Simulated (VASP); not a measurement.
HgS (zinc blende) relaxed at rising pressure, in one space group throughout; other phases were not tried. The pressures are those reached. Method: PBE GGA, VASP's PBE PAW potentials (set 64) (plane waves; VASP).

| P (GPa) | V (Å³/atom) | k-mesh |
|---|---|---|
| 0.10 | 26.994 | 11×11×11 |
| 5.04 | 24.892 | 11×11×11 |
| 9.96 | 23.479 | 11×11×11 |
| 19.93 | 21.532 | 11×11×11 |
| 29.96 | 20.192 | 12×12×12 |

A change of mesh leaves a small step in the series.

Problem. Fit an equation of state and predict the volume at 45.07 GPa.

Solution. Least squares on the third-order Birch-Murnaghan form, P = (3B0/2)(y⁷ − y⁵)[1 + (3/4)(B′ − 4)(y² − 1)] with y = (V0/V)^(1/3), gives V0 = 27.043 Å³/atom, B0 = 50 GPa and B′ = 4.9, and so 18.762 Å³/atom. The run gave 18.744 Å³/atom, -0.1 % from the fit.

Pressures at which the relaxation failed are left out.

The compound is HgS in the zinc blende structure, metacinnabar; cinnabar is the stable form.
